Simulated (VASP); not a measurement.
# VSe (F-43m) in VASP: further runs

One crystal, VSe, is run at these levels: LDA+U; tasks: single point.

All numbers are computed with VASP 6.6.1; they aren't measurements. Logs are shortened: lines on timing, memory, paths and dates and some standing lists are left out, and cuts for length are marked.

### 1 The crystal as given

Symmetry: F-43m, No. 216, cubic system. Conventional cell: a = 6.053 Å, b = 6.053 Å, c = 6.053 Å, α = 90.00°, β = 90.00°, γ = 90.00°. V (site symmetry -43m) has 4 Se at 2.62 Å as nearest neighbours. Se (site symmetry -43m) has 4 V at 2.62 Å as nearest neighbours.

The cell comes from a database or a generator and needn't be the stable form of this composition.

### 2 Single point, LDA+U, collinear spin, zero start

The input, INCAR:

```
SYSTEM = VSe
PREC = Accurate
ENCUT = 520
EDIFF = 1E-6
ISMEAR = 0
SIGMA = 0.05
LREAL = .FALSE.
LASPH = .TRUE.
NELM = 120
ALGO = Normal
ISIF = 2
LWAVE = .FALSE.
LCHARG = .FALSE.
ISPIN = 2
MAGMOM = 0 0
LORBIT = 11
LMAXMIX = 4
LDAU = .TRUE.
LDAUTYPE = 2
LDAUL = 2 -1
LDAUU = 7 0
LDAUJ = 0 0
LDAUPRINT = 1
GGA = CA
```

The input, KPOINTS:

```
regular mesh
0
G
  5 5 5
  0 0 0
```

The input, POSCAR:

```
VSe
1.0
    0.0000000000      3.0265211600      3.0265211600
    3.0265211600      0.0000000000      3.0265211600
    3.0265211600      3.0265211600      0.0000000000
V Se
1 1
Direct
    0.0000000000      0.0000000000      0.0000000000
    0.2500000000      0.2500000000      0.2500000000
```

Potentials or basis: VASP PAW LDA potentials, release 64 (V_sv, Se).

Started as:

```console
$ cat potpaw_LDA.64/V_sv/POTCAR potpaw_LDA.64/Se/POTCAR > POTCAR
$ mpirun -np 1 vasp_std > vasp.out
```

OUTCAR:

```text
SYSTEM = VSe
   PREC = Accurate
   ENCUT = 520
   EDIFF = 1E-6
   ISMEAR = 0
   LREAL = .FALSE.
   LASPH = .TRUE.
   NELM = 120
   ISIF = 2
   ISPIN = 2
   LORBIT = 11
   GGA = CA

 ion  position               nearest neighbor table
   1  0.000  0.000  0.000-   2 2.62   2 2.62   2 2.62   2 2.62
   2  0.250  0.250  0.250-   1 2.62   1 2.62   1 2.62   1 2.62

  LATTYP: Found a face centered cubic cell.
 ALAT       =     6.0530423200

  Lattice vectors:

 A1 = (   0.0000000000,   3.0265211600,   3.0265211600)
 A2 = (   3.0265211600,   0.0000000000,   3.0265211600)
 A3 = (   3.0265211600,   3.0265211600,   0.0000000000)

Analysis of symmetry for initial positions (statically):
=====================================================================
 Subroutine PRICEL returns:
 Original cell was already a primitive cell.

 Routine SETGRP: Setting up the symmetry group for a
 face centered cubic supercell.

 Subroutine GETGRP returns: Found 24 space group operations
 (whereof 24 operations were pure point group operations)
 out of a pool of 48 trial point group operations.

The static configuration has the point symmetry T_d .

Analysis of symmetry for dynamics (positions and initial velocities):
=====================================================================
 Subroutine PRICEL returns:
 Original cell was already a primitive cell.

 Routine SETGRP: Setting up the symmetry group for a
 face centered cubic supercell.

 Subroutine GETGRP returns: Found 24 space group operations
 (whereof 24 operations were pure point group operations)
 out of a pool of 48 trial point group operations.

The dynamic configuration has the point symmetry T_d .

Analysis of structural, dynamic, and magnetic symmetry:
=====================================================================
 Subroutine PRICEL returns:
 Original cell was already a primitive cell.

 Routine SETGRP: Setting up the symmetry group for a
 face centered cubic supercell.

 Subroutine GETGRP returns: Found 24 space group operations
 (whereof 24 operations were pure point group operations)
 out of a pool of 48 trial point group operations.

The overall configuration has the point symmetry T_d .

 Subroutine INISYM returns: Found 24 space group operations
 (whereof 24 operations are pure point group operations),
 and found     1 'primitive' translations

----------------------------------------------------------------------------------------

                                     Primitive cell

  volume of cell :      55.4448

[... 175 lines left out ...]
 cond. band min:       3.8105922292   @ k =   0.4000   0.0000   0.0000
 fundamental gap:      0.0566879880
 Fermi energy:         3.7995596290

 spin component 1

 k-point     1 :       0.0000    0.0000    0.0000
  band No.  band energies     occupation
      1     -61.7301      1.00000
      2     -35.9572      1.00000
      3     -35.9572      1.00000
      4     -35.9572      1.00000
      5     -10.3072      1.00000
      6       0.1552      1.00000
      7       0.1552      1.00000
      8       0.1552      1.00000
      9       3.8118      0.36453
     10       3.8118      0.36453
     11       3.9940      0.00000
     12       5.7682      0.00000
[... 130 lines left out ...]
 k-point    10 :      -0.4000    0.4000    0.2000
  band No.  band energies     occupation
      1     -61.7298      1.00000
      2     -35.9622      1.00000
      3     -35.9601      1.00000
      4     -35.9590      1.00000
      5      -9.7694      1.00000
      6      -1.0490      1.00000
      7      -0.4271      1.00000
      8       0.1479      1.00000
      9       3.0846      1.00000
     10       3.5476      1.00000
     11       4.0645      0.00000
     12       4.2123      0.00000
     13       4.7623      0.00000
 Fermi energy:         3.7995596290

 spin component 2

 k-point     1 :       0.0000    0.0000    0.0000
  band No.  band energies     occupation
      1     -61.7301      1.00000
      2     -35.9571      1.00000
      3     -35.9571      1.00000
      4     -35.9571      1.00000
      5     -10.3072      1.00000
      6       0.1553      1.00000
      7       0.1553      1.00000
      8       0.1553      1.00000
      9       3.8118      0.36426
     10       3.8118      0.36426
     11       3.9941      0.00000
     12       5.7683      0.00000
[... 131 lines left out ...]
  band No.  band energies     occupation
      1     -61.7297      1.00000
      2     -35.9621      1.00000
      3     -35.9600      1.00000
      4     -35.9589      1.00000
      5      -9.7694      1.00000
      6      -1.0490      1.00000
      7      -0.4271      1.00000
      8       0.1479      1.00000
      9       3.0847      1.00000
     10       3.5477      1.00000
     11       4.0646      0.00000
     12       4.2125      0.00000
     13       4.7624      0.00000

------------------------ aborting loop because EDIFF is reached ----------------------------------------

  FORCE on cell =-STRESS in cart. coord.  units (eV):
  Direction    XX          YY          ZZ          XY          YZ          ZX
  --------------------------------------------------------------------------------------
  -------------------------------------------------------------------------------------
  Total       -5.0561751     -5.0561751     -5.0561751      0.0000000      0.0000000      0.0000000
  in kB     -146.1071752   -146.1071752   -146.1071752      0.0000000      0.0000000      0.0000000
  external PRESSURE =    -146.1071752 kB  Pullay stress =       0.0000000 kB

 VOLUME and BASIS-vectors are now :
 -----------------------------------------------------------------------------
  energy-cutoff  :      520.00
  volume of cell :       55.44
      direct lattice vectors                 reciprocal lattice vectors
     0.000000000  3.026521160  3.026521160    -0.165206180  0.165206180  0.165206180
     3.026521160  0.000000000  3.026521160     0.165206180 -0.165206180  0.165206180
     3.026521160  3.026521160  0.000000000     0.165206180  0.165206180 -0.165206180

 POSITION                                       TOTAL-FORCE (eV/Angst)
 -----------------------------------------------------------------------------------
      0.00000      0.00000      0.00000         0.000000     -0.000000     -0.000000
      1.51326      1.51326      1.51326        -0.000000      0.000000      0.000000
 -----------------------------------------------------------------------------------
    total drift:                               -0.000000     -0.000000     -0.000000

  FREE ENERGIE OF THE ION-ELECTRON SYSTEM (eV)
  ---------------------------------------------------
  free  energy   TOTEN  =        -5.7848267354 eV

  energy  without entropy=       -5.7760572034  energy(sigma->0) =       -5.78044197

 total charge

# of ion       s       p       d       tot
------------------------------------------
    1        2.205   6.090   2.827  11.121
    2        1.433   2.361   0.051   3.845
--------------------------------------------------
tot          3.638   8.451   2.878  14.967

 magnetization (x)

# of ion       s       p       d       tot
------------------------------------------
    1        0.000   0.000   0.000   0.000
    2       -0.000  -0.000   0.000  -0.000
--------------------------------------------------
tot          0.000  -0.000   0.000   0.000
```

Wall time 38 s (1 thread of Intel Xeon Platinum 8375C at 2.90GHz (Ice Lake), shared host); peak memory 0.17 GiB.

Results:

```yaml
Free_energy: -5.7848 eV
Pressure: -14.6 GPa
Band_gap_on_the_k_mesh: none (metal or under the smearing width)
Net_moment: 0.00 μB per cell
Valence_electrons_inside_the_program's_atomic_spheres: V 11.12; Se 3.85
```

Levels at points of the mesh, in eV from the Fermi level:
Spin up:
```csv
k point,band 6,band 7,band 8,band 9,band 10,band 11,band 12,band 13
"(0.00, 0.00, 0.00)",-3.64,-3.64,-3.64,0.01,0.01,0.19,1.97,1.97
```
Spin down:
| k point | band 5 | band 6 | band 7 | band 8 | band 9 | band 10 | band 11 | band 12 | band 13 |
| --- | --- | --- | --- | --- | --- | --- | --- | --- | --- |
| (0.00, 0.00, 0.00) | -14.11 | -3.64 | -3.64 | -3.64 | 0.01 | 0.01 | 0.19 | 1.97 | 1.97 |

Eigenvalues of the final occupation matrices:
```csv
site,spin,trace,eigenvalues
site 1 d,1,1.42,0.26 0.26 0.30 0.30 0.30
site 1 d,2,1.42,0.26 0.26 0.30 0.30 0.30
```

### 3 Single point, LDA+U, collinear spin, random start

The input, INCAR:

```
SYSTEM = VSe
PREC = Accurate
ENCUT = 520
EDIFF = 1E-7
ISMEAR = 0
SIGMA = 0.05
LREAL = .FALSE.
LASPH = .TRUE.
NELM = 150
ALGO = Fast
ISIF = 2
LWAVE = .FALSE.
LCHARG = .TRUE.
ISPIN = 2
MAGMOM = 1.4 0
LORBIT = 11
LMAXMIX = 4
LDAU = .TRUE.
LDAUTYPE = 2
LDAUL = 2 -1
LDAUU = 7 0
LDAUJ = 0 0
LDAUPRINT = 1
LELF = .TRUE.
LVHAR = .TRUE.
```

KPOINTS is that of step 2.

POSCAR is that of step 2.

Potentials or basis: VASP PAW LDA potentials, release 64 (V_sv, Se).

Started as:

```console
$ cat potpaw_LDA.64/V_sv/POTCAR potpaw_LDA.64/Se/POTCAR > POTCAR
$ mpirun -np 1 vasp_std > vasp.out
```

OUTCAR:

```text
SYSTEM = VSe
   PREC = Accurate
   ENCUT = 520
   EDIFF = 1E-7
   ISMEAR = 0
   LREAL = .FALSE.
   LASPH = .TRUE.
   NELM = 150
   ISIF = 2
   ISPIN = 2
   LORBIT = 11

 ion  position               nearest neighbor table
   1  0.000  0.000  0.000-   2 2.62   2 2.62   2 2.62   2 2.62
   2  0.250  0.250  0.250-   1 2.62   1 2.62   1 2.62   1 2.62

  LATTYP: Found a face centered cubic cell.
 ALAT       =     6.0530423200

  Lattice vectors:

 A1 = (   0.0000000000,   3.0265211600,   3.0265211600)
 A2 = (   3.0265211600,   0.0000000000,   3.0265211600)
 A3 = (   3.0265211600,   3.0265211600,   0.0000000000)

Analysis of symmetry for initial positions (statically):
=====================================================================
 Subroutine PRICEL returns:
[... 573 lines left out ...]
  energy-cutoff  :      520.00
  volume of cell :       55.44
      direct lattice vectors                 reciprocal lattice vectors
     0.000000000  3.026521160  3.026521160    -0.165206180  0.165206180  0.165206180
     3.026521160  0.000000000  3.026521160     0.165206180 -0.165206180  0.165206180
     3.026521160  3.026521160  0.000000000     0.165206180  0.165206180 -0.165206180

 POSITION                                       TOTAL-FORCE (eV/Angst)
 -----------------------------------------------------------------------------------
      0.00000      0.00000      0.00000         0.000000     -0.000000     -0.000000
      1.51326      1.51326      1.51326         0.000000      0.000000      0.000000
 -----------------------------------------------------------------------------------
    total drift:                               -0.000000     -0.000000     -0.000000

  FREE ENERGIE OF THE ION-ELECTRON SYSTEM (eV)
  ---------------------------------------------------
  free  energy   TOTEN  =        -9.7171238947 eV

  energy  without entropy=       -9.7123936479  energy(sigma->0) =       -9.71475877

 total charge

# of ion       s       p       d       tot
------------------------------------------
    1        2.205   6.096   2.954  11.255
    2        1.434   2.445   0.025   3.905
--------------------------------------------------
tot          3.639   8.542   2.979  15.159

 magnetization (x)

# of ion       s       p       d       tot
------------------------------------------
    1        0.035   0.017   2.695   2.747
    2       -0.011  -0.142   0.020  -0.132
--------------------------------------------------
tot          0.024  -0.125   2.716   2.615
```

Wall time 21 s (1 thread of Intel Xeon Platinum 8375C at 2.90GHz (Ice Lake), shared host); peak memory 0.16 GiB.

What came out:

```yaml
Free_energy: -9.7171 eV
Pressure: -5.4 GPa
Band_gap_on_the_k_mesh: none (metal or under the smearing width)
Net_moment: 3.00 μB per cell
Site_moments: V +2.75; Se -0.13 μB
Valence_electrons_inside_the_program's_atomic_spheres: V 11.26; Se 3.90
```

Levels at points of the mesh, in eV from the Fermi level:
Spin up:
| k point | band 8 | band 9 | band 10 | band 11 | band 12 | band 13 | band 14 |
| --- | --- | --- | --- | --- | --- | --- | --- |
| (0.00, 0.00, 0.00) | -3.71 | -3.71 | -3.71 | -0.05 | 1.82 | 1.82 | 1.82 |
Spin down:
```csv
k point,band 6,band 7,band 8,band 9,band 10,band 11
"(0.00, 0.00, 0.00)",-2.96,-2.96,-2.96,0.51,3.29,3.29
```

Eigenvalues of the final occupation matrices:
| site | spin | trace | eigenvalues |
| --- | --- | --- | --- |
| site 1 d | 1 | 2.84 | 0.35 0.35 0.35 0.90 0.90 |
| site 1 d | 2 | 0.13 | 0.01 0.01 0.04 0.04 0.04 |

(Continued in part 2 of 2.)
